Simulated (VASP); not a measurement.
Input:

```yaml
crystal:
  lattice:
    - [4.03312, 0.00000, 0.00000]
    - [0.00000, 4.03312, 0.00000]
    - [0.00000, 0.00000, 4.03312]
  atoms:
    - { symbol: Ti, position: [0.50000, 0.50000, 0.50000] }
    - { symbol: Pb, position: [0.00000, 0.00000, 0.00000] }
    - { symbol: O, position: [0.50000, 0.00000, 0.50000] }
    - { symbol: O, position: [0.00000, 0.50000, 0.50000] }
    - { symbol: O, position: [0.50000, 0.50000, 0.00000] }
```

Calculation: PBE GGA, VASP's PBE PAW potentials (set 64) (plane waves; VASP). Run with 400 eV cut-off, 8×8×8 Γ-centred mesh, Fermi-Dirac smearing of 0.010 eV, potentials Ti_sv Pb_d O.

At this cut-off the stress carries a Pulay error, which pulls relaxed volumes low. Unless said otherwise, spin-orbit coupling is left out, though it shifts the bands of the heavy elements here.

Task: Predict the energy per atom (σ→0), pressure, band gap (on the k-mesh) with the smallest direct gap where there is one.

Result: 
```
Property                                      Value
-----------------------------------  --------------
band gap (on the k-mesh)                    1.69 eV
smallest direct gap (on the k-mesh)         1.69 eV
energy per atom (σ→0)                -7.538 eV/atom
pressure                                 -12.25 GPa
```

Total energies compare only between runs with the same potentials, cut-off and functional.

The structure is a typed PbTiO3 crystal. The cell was not relaxed at this level.
